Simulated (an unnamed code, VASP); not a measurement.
# Nb2WC2Se2 (NbC/WSe2/NbC): VASP beside the unnamed code

One calculation is typed for both programs; each brings its own data sets and cutoff. How far apart do they land?

Program: the unnamed code. Level of theory: plane waves, with VASP 6.6.1 beside it; single point at PBE. Results are calculated unless marked as measured.

### 1. Starting point

The cell holds 14 atoms: 4 Nb, 4 C, 4 Se and 2 W. Its edges and angles: a = 3.182 Å, b = 3.182 Å, c = 39.454 Å, α = 90.0°, β = 90.0°, γ = 120.0°. It derives from  (NbC/WSe2/NbC). Vacuum lies along c.

### 2. The unnamed code: single point, PBE

The unnamed code runs on its default PAW (the set named soft_2) files.

With cell and atoms fixed, the geometry can't cause a difference; cores, projectors, grids and the points listed under the comparison can.

input.yaml reads:

```yaml
crystal:
  lattice:
    - [3.182, 0.0, 0.0]
    - [-1.591, 2.7556928348, 0.0]
    - [0.0, 0.0, 39.4541952248]
  atoms:
    - { symbol: Nb, position: [0.33333333, 0.66666667, 0.2058522073] }
    - { symbol: Nb, position: [0.0, 0.0, 0.2714707919] }
    - { symbol: Nb, position: [0.0, 0.0, 0.7275696799] }
    - { symbol: Nb, position: [0.66666667, 0.33333333, 0.7930766076] }
    - { symbol: C, position: [0.66666667, 0.33333333, 0.2316695685] }
    - { symbol: C, position: [0.33333333, 0.66666667, 0.2966489672] }
    - { symbol: C, position: [0.66666667, 0.33333333, 0.7019947699] }
    - { symbol: C, position: [0.33333333, 0.66666667, 0.7670489888] }
    - { symbol: Se, position: [0.66666667, 0.33333333, 0.3698847667] }
    - { symbol: Se, position: [0.66666667, 0.33333333, 0.4576916542] }
    - { symbol: Se, position: [0.33333333, 0.66666667, 0.5438103695] }
    - { symbol: Se, position: [0.33333333, 0.66666667, 0.6317454329] }
    - { symbol: W, position: [0.33333333, 0.66666667, 0.4138829281] }
    - { symbol: W, position: [0.0, 0.0, 0.5876532674] }
hamiltonian:
  xc: pbe
  pseudopotentials: { kind: paw }
kpoints:
  mp_grid: { grid: [9, 9, 1] }
scf:
  occupations: { method: fermi_dirac, width: 0.1 }
  n_extra_bands: 7
efield:
  axis: 3
  dipole_correction: true
  ramp_width: 0.04
output:
  forces: true
  eigenvalues: true
  write_density: true
  write_potential: true
  elf: true
  volumetric_format: npy
```

Started as:

```sh
$ dft run input.yaml --threads 4 --pin off --max-ram 9216MiB --backend cpu --events-out ev --progress --plain --runs-dir out
```

Numbers of over 12 decimals in the logs are rounded to 6 here.

Output:

```text
scf.n_extra_bands = 7 over 80 filled bands (N_el = 160.0): the run solves 87 bands
Engine: dft, x86_64-unknown-linux-gnu
Pseudopotentials: kind: paw
Pseudopotential: Nb, paw, valence charge 13, recommended cutoff 420 eV (normal), Nb.paw
Pseudopotential: C, paw, valence charge 4, recommended cutoff 420 eV (normal), C.paw
Pseudopotential: Se, paw, valence charge 16, recommended cutoff 420 eV (normal), Se.paw
Pseudopotential: W, paw, valence charge 14, recommended cutoff 420 eV (normal), W.paw
Functional definition: PBE
  parameter kappa = 0.804
  parameter beta = 0.066725
  exchange = pbe_x(kappa = kappa, mu = beta*pi^2/3)
  correlation = pbe_c(beta = beta)
Crystal: 14 atoms, lattice volume = 345.959 Å³
Basis set: ecut = 420 eV, 6827 PW (Γ), exchange–correlation on 48×48×540 points (8 copies of the dense FFT grid, shifted against one another)
Bands: 87, of which v1, the nominal top of the filled ones, is band 80 counted from 1 (79 counted from 0)
Symmetry: 6 space group operations
Space group: P3m1 (ITA 156), of the structure as read, at distance tolerance 7.0e-5 Å
k-points: 12 of 81 (time reversal used)
Non-local potential: Nb, projectors of the file, l = 0: 3, l = 1: 2, l = 2: 2, l = 3: 1
Non-local potential: C, projectors of the file, l = 0: 2, l = 1: 2, l = 2: 1
Non-local potential: Se, projectors of the file, l = 0: 2, l = 1: 2, l = 2: 3, l = 3: 1
Non-local potential: W, projectors of the file, l = 0: 3, l = 1: 2, l = 2: 2, l = 3: 1
PAW form: soft (Blöchl's): semilocal exchange-correlation on the pseudo side does not see the compensation charge
PAW one-centre angular grid: Nb, 590 points (default); XC on 64 Gauss nodes
PAW one-centre angular grid: C, 110 points (default); XC on 64 Gauss nodes
PAW one-centre angular grid: Se, 590 points (default); XC on 64 Gauss nodes
PAW one-centre angular grid: W, 590 points (default); XC on 64 Gauss nodes
Initial density: superposition of atomic densities (neutral atoms: chi_scale 0, normalization atom), corrected by the library's trained network
Initial wavefunctions: pseudopotential atomic-orbital guess
Functional: x = pbe(κ = 0.804, μ = 0.219515), c = pbe(β = 0.066725)
SCF iter   1: F=—  HF=-61857.738236 eV  |F-HF|=—  |Δ(HF+E_count)|=         —  Δρ=5.73e-3  dr2=1.98e0  ethr=1.77e-3  p=-0.003 e·Å  D=-1.74e-3 V/Å  ΔV_dip=0.07 eV  dr2_dipole=2.16e-1  V_vac-E_F(+/−)=4.62/4.55 eV  ⟨swp⟩=7.3  Hψ=4349  notcnv=0
efield: sawtooth ramp at fractional position 0.9795 (placed from the atoms, in the widest stretch of the axis that holds none; the zero of the levels goes with the place), width 0.0400; the density the first Hamiltonian is built on has a dipole p = -0.003 e·Å; the dipole correction subtracts the counter field D = -1.74e-3 V/Å, which shifts the + side's vacuum level by +0.07 eV against the − side's; the planar-averaged density in the ramp window peaks in size at 6.0e-5 e/Å³
preconditioner: auto → LDOS  [metal: Δε(μ)=0.159 eV  Ē_g=6.390 eV  σ=0.100 eV  W_gap=0.36  n_scr=84 (ndim 8)  ℏωp=16.9 eV  f_vac=0.321  D(μ)=3.90/eV (n_scr^D=16)  β→1.0]
SCF iter   2: F=—  HF=-61861.623555 eV  |F-HF|=—  |Δ(HF+E_count)|=    3.89e0  Δρ=4.24e-2  dr2=5.42e2  ethr=1.24e-3  p=0.000 e·Å  D=1.66e-4 V/Å  ΔV_dip=-0.01 eV  dr2_dipole=6.27e0  V_vac-E_F(+/−)=3.64/3.65 eV  ⟨swp⟩=2.6  Hψ=1608  notcnv=0  recentre
SCF iter   3: F=—  HF=-61857.724984 eV  |F-HF|=—  |Δ(HF+E_count)|=    3.90e0  Δρ=5.13e-3  dr2=1.85e0  ethr=1.24e-3  p=-0.003 e·Å  D=-1.40e-3 V/Å  ΔV_dip=0.06 eV  dr2_dipole=1.42e-1  V_vac-E_F(+/−)=4.60/4.54 eV  ⟨swp⟩=2.0  Hψ=1623  notcnv=0
SCF iter   4: F=—  HF=-61857.697238 eV  |F-HF|=—  |Δ(HF+E_count)|=   2.77e-2  Δρ=4.37e-3  dr2=1.42e0  ethr=1.16e-3  p=-0.002 e·Å  D=-1.24e-3 V/Å  ΔV_dip=0.05 eV  dr2_dipole=1.03e-1  V_vac-E_F(+/−)=4.58/4.53 eV  ⟨swp⟩=1.1  Hψ=1285  notcnv=0
SCF iter   5: F=—  HF=-61857.662193 eV  |F-HF|=—  |Δ(HF+E_count)|=   3.50e-2  Δρ=2.76e-3  dr2=6.70e-1  ethr=8.90e-4  p=-0.001 e·Å  D=-5.99e-4 V/Å  ΔV_dip=0.02 eV  dr2_dipole=2.71e-2  V_vac-E_F(+/−)=4.53/4.51 eV  ⟨swp⟩=1.3  Hψ=1048  notcnv=0
SCF iter   6: F=—  HF=-61857.642823 eV  |F-HF|=—  |Δ(HF+E_count)|=   1.94e-2  Δρ=1.03e-3  dr2=5.84e-2  ethr=4.19e-4  p=-0.000 e·Å  D=-1.20e-5 V/Å  ΔV_dip=0.00 eV  dr2_dipole=2.87e-6  V_vac-E_F(+/−)=4.45/4.45 eV  ⟨swp⟩=1.7  Hψ=1537  notcnv=0
SCF iter   7: F=—  HF=-61857.642116 eV  |F-HF|=—  |Δ(HF+E_count)|=   7.08e-4  Δρ=6.58e-4  dr2=6.36e-2  ethr=3.65e-5  p=-0.000 e·Å  D=-1.07e-4 V/Å  ΔV_dip=0.00 eV  dr2_dipole=2.52e-3  V_vac-E_F(+/−)=4.45/4.44 eV  ⟨swp⟩=1.8  Hψ=1311  notcnv=0
SCF iter   8: F=—  HF=-61857.641529 eV  |F-HF|=—  |Δ(HF+E_count)|=   5.87e-4  Δρ=4.09e-4  dr2=2.58e-2  ethr=3.65e-5  p=-0.000 e·Å  D=-8.96e-5 V/Å  ΔV_dip=0.00 eV  dr2_dipole=3.19e-3  V_vac-E_F(+/−)=4.42/4.42 eV  ⟨swp⟩=1.6  Hψ=1082  notcnv=0
SCF iter   9: F=—  HF=-61857.641075 eV  |F-HF|=—  |Δ(HF+E_count)|=   4.54e-4  Δρ=2.84e-4  dr2=9.39e-3  ethr=1.62e-5  p=-0.000 e·Å  D=-7.17e-5 V/Å  ΔV_dip=0.00 eV  dr2_dipole=2.36e-3  V_vac-E_F(+/−)=4.41/4.41 eV  ⟨swp⟩=1.2  Hψ=1090  notcnv=0
SCF iter  10: F=—  HF=-61857.640767 eV  |F-HF|=—  |Δ(HF+E_count)|=   3.08e-4  Δρ=2.03e-4  dr2=5.45e-3  ethr=5.87e-6  p=-0.000 e·Å  D=-6.86e-5 V/Å  ΔV_dip=0.00 eV  dr2_dipole=4.68e-5  V_vac-E_F(+/−)=4.41/4.41 eV  ⟨swp⟩=2.0  Hψ=1324  notcnv=0
SCF iter  11: F=—  HF=-61857.640652 eV  |F-HF|=—  |Δ(HF+E_count)|=   1.15e-4  Δρ=6.85e-5  dr2=6.26e-4  ethr=3.41e-6  p=-0.000 e·Å  D=-4.76e-5 V/Å  ΔV_dip=0.00 eV  dr2_dipole=8.18e-7  V_vac-E_F(+/−)=4.40/4.40 eV  ⟨swp⟩=1.5  Hψ=1103  notcnv=0
SCF iter  12: F=—  HF=-61857.640633 eV  |F-HF|=—  |Δ(HF+E_count)|=   1.87e-5  Δρ=2.55e-5  dr2=9.24e-5  ethr=3.91e-7  p=-0.000 e·Å  D=-2.94e-5 V/Å  ΔV_dip=0.00 eV  dr2_dipole=8.63e-8  V_vac-E_F(+/−)=4.40/4.40 eV  ⟨swp⟩=2.0  Hψ=1366  notcnv=0
SCF iter  13: F=—  HF=-61857.640396 eV  |F-HF|=—  |Δ(HF+E_count)|=   2.37e-4  Δρ=1.09e-5  dr2=4.12e-6  ethr=5.77e-8  p=-0.000 e·Å  D=-1.45e-5 V/Å  ΔV_dip=0.00 eV  dr2_dipole=7.13e-7  V_vac-E_F(+/−)=4.40/4.40 eV  ⟨swp⟩=1.7  Hψ=1195  notcnv=0
SCF iter  14: F=—  HF=-61857.640396 eV  |F-HF|=—  |Δ(HF+E_count)|=   2.84e-7  Δρ=3.06e-6  dr2=1.16e-7  ethr=2.58e-9  p=-0.000 e·Å  D=-1.15e-5 V/Å  ΔV_dip=0.00 eV  dr2_dipole=3.87e-9  V_vac-E_F(+/−)=4.40/4.40 eV  ⟨swp⟩=2.2  Hψ=1392  notcnv=0
SCF iter  15: F=-61857.640396 eV  HF=-61857.640396 eV  |F-HF|=2.11e-8  |Δ(HF+E_count)|=   2.49e-8  Δρ=1.42e-6  dr2=3.53e-8  ethr=6.25e-11  p=-0.000 e·Å  D=-8.44e-6 V/Å  ΔV_dip=0.00 eV  dr2_dipole=1.17e-10  V_vac-E_F(+/−)=4.40/4.40 eV  ⟨swp⟩=12.8  Hψ=8369  notcnv=0
SCF 1 converged in 15 iterations: F = -61857.640396 eV  dr2 = 3.53e-8
  greatest PAW one-centre occupation: 1.000 electrons in one spin orbital (limit 2), on the Se atom at site 11 (counted from 0), in its partial waves of l = 2
WARN: The output density's exchange-correlation potential varies sharply where the density is thin. Do not read a vacuum level from v_tot or v_xc, or from such a field of the output density. On a cell that repeats whose density bears no net charge and no dipole along the vacuum's axis use v_es (v_loc + v_h of the components); under efield.dipole_correction with no amplitude use v_es + v_field, which holds any externa [...]
SCF converged after 15 iterations
Free energy (F): -61857.640396 eV
Harris-Foulkes:  -61857.640396 eV  (|F-HF|=2.11e-8)
Internal energy: -61857.452912 eV  (E = F + TS)
E sigma→0 (E₀):  -61857.546654 eV
Entropy (-TS):   -0.187483 eV (-13.392 meV/atom)
Fermi energy:    7.395699 eV
Dipole field:    D = 0.000003 V/Å  (p = 0.000005 e·Å, saw-weighted, corrected)
Work function:   Φ+ = 4.3958 eV   Φ− = 4.3960 eV
Levels:          The Fermi level and band energies are counted from a zero that moves with the ramp; work functions are not
--- Per-component energies (eV) ---
  E_band       = -3000.958895
  E_kinetic    = 3303.955069
  E_local      = -251667.337986  (includes V_loc(G=0)·N_el)
  E_nonlocal   = -1796.352198
  E_hartree    = 124473.539989
  E_xc         = -1845.915003
  E_vxc        = -1961.344927  (∫ρ·V_xc dr)
  E_paw        = -37457.144038  (= ΣΔE_a)
  E_vpaw       = 173.079128  (= ΣTr[D̂ρ^β])
  E_aug_tail   = -0.002445  (compensation charges beyond the density's cutoff)
  E_efield     = 0.000000  (sawtooth field / dipole correction)
  E_vefield    = -0.000012  (∫n·V_field dr)
  E_ewald      = 103131.803700
  E_smearing   = -0.187483  (= −TS)
  E_closure    = -0.000000  (closes the sum)
  Σ components = -61857.640396   (vs F -61857.640396, Δ=0.00e0)
--- Forces (eV/Å), atoms counted from 1 ---
  atom   1  Nb     0.00000000     0.00000000     0.21303226
  atom   2  Nb     0.00000000    -0.00000000     0.12196251
  atom   3  Nb     0.00000000     0.00000000    -0.11267936
  atom   4  Nb     0.00000000     0.00000000    -0.22945998
  atom   5  C      0.00000000     0.00000000    -0.08579667
  atom   6  C      0.00000000    -0.00000000    -0.32005817
  atom   7  C      0.00000000     0.00000000     0.29772451
  atom   8  C      0.00000000    -0.00000000     0.06007067
  atom   9  Se     0.00000000    -0.00000000    -0.03114072
  atom  10  Se     0.00000000    -0.00000000     0.01780017
  atom  11  Se    -0.00000000    -0.00000000     0.01103491
  atom  12  Se     0.00000000    -0.00000000     0.06283381
  atom  13  W      0.00000000     0.00000000    -0.00557984
  atom  14  W      0.00000000     0.00000000     0.00026468
  max |Σ_I F_I| component: 8.78e-6 eV/Å
--- Band table (eV; the first three rows and the last of 12) ---
  k-point 0: bands = [... 76 lower, 6.7797, 6.8038, 6.8189, 7.1405, 7.9508, 7.9508, 7.9529, 7.9529, ... 3 higher]
  k-point 1: bands = [... 76 lower, 6.7245, 6.8159, 6.9155, 7.0495, 7.8775, 7.8814, 7.9262, 7.9267, ... 3 higher]
  k-point 2: bands = [... 76 lower, 6.4204, 6.5114, 6.7569, 6.7753, 7.8281, 7.8342, 8.1450, 8.1600, ... 3 higher]
  k-point 11: bands = [... 76 lower, 6.7940, 6.8429, 7.1590, 7.1654, 7.4908, 7.5072, 8.7444, 8.7560, ... 3 higher]
```

It took 26 s on 4 threads of Intel Xeon Platinum 8259CL at 2.50GHz (Skylake/Cascade Lake), shared host; peak memory 1.2 GiB; 86 s of CPU time.

(Continued in part 2 of 2.)

[Lines on the potential files, build, host, timing and source positions are cut from VASP's logs without a mark.]

[Logs are printed without paths, hosts, clocks, repeated set-up lines and the standing remarks that a program may print on its own settings, such as how far it seeks lower states.]

[Hosts, paths, dates, database ids (printed as entryN), source tags and the programs' standing remarks are cut or masked in the printed files.]
